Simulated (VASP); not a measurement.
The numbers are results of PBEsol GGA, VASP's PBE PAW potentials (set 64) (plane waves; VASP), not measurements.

Gaps are without spin-orbit coupling.

```json
{
 "volume_per_atom": "23.22 Å³/atom",
 "band gap (over mesh and band path)": "1.21 eV",
 "smallest direct gap (over mesh and band path)": "1.21 eV"
}
```

Question: Which relaxed crystal gives these values?
(A) TePb, Fm-3m (225)
(B) Bi2Te3, R-3m (166)
(C) ZnCd3S4, P-43m (215)
(D) SrO, Fm-3m (225)

Answer: C, ZnCd3S4, P-43m (215)
